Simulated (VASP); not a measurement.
A convergence study with VASP on AlN (zinc blende): a few settings are varied, all else stays as given below, so the limit is that of these other settings.

```yaml
crystal:
  lattice:
    - [0.00000, 2.19000, 2.19000]
    - [2.19000, 0.00000, 2.19000]
    - [2.19000, 2.19000, 0.00000]
  atoms:
    - { symbol: Al, position: [0.00000, 0.00000, 0.00000] }
    - { symbol: N, position: [0.25000, 0.25000, 0.25000] }
```

Level of theory: HSE06 screened hybrid, VASP's PBE PAW potentials (set 64) (plane waves; VASP 6.6.1). The last row used: 520 eV cut-off, 4×4×4 Γ-centred mesh, Gaussian smearing of 0.050 eV, potentials Al N.

Gaps are read on the run's mesh, which can miss a band edge.

```
setting                           E (eV/atom)  pressure (GPa)  gap on the mesh (eV)  electronic steps
--------------------------------  -----------  --------------  --------------------  ----------------
ENCUT = 300, PRECFOCK = Fast                ?               ?                 4.552                16
ENCUT = 400, PRECFOCK = Fast                ?               ?                 4.570                16
ENCUT = 300, PRECFOCK = Normal        -8.7034          -21.49                 4.552                16
ENCUT = 400, PRECFOCK = Normal        -8.6948           -5.96                 4.570                16
ENCUT = 520, PRECFOCK = Normal        -8.6988           -2.27                 4.569                16
ENCUT = 300, PRECFOCK = Accurate      -8.7034          -21.49                 4.552                16
ENCUT = 400, PRECFOCK = Accurate      -8.6948           -5.96                 4.570                16
ENCUT = 520, PRECFOCK = Accurate      -8.6988           -2.27                 4.569                16
```

Q: Some entries are withheld; supply them.

A: 
- ENCUT = 400, PRECFOCK = Fast, E (eV/atom): -8.6946
- ENCUT = 400, PRECFOCK = Fast, pressure (GPa): -5.97
- ENCUT = 300, PRECFOCK = Fast, E (eV/atom): -8.7033
- ENCUT = 300, PRECFOCK = Fast, pressure (GPa): -21.50

Left out are rungs that failed or repeat a setting and relaxations that didn't move; long series are thinned to 24 rows.

The compound is AlN in the zinc blende structure, a metastable form; wurtzite is the usual one. The cell was not relaxed at this level.
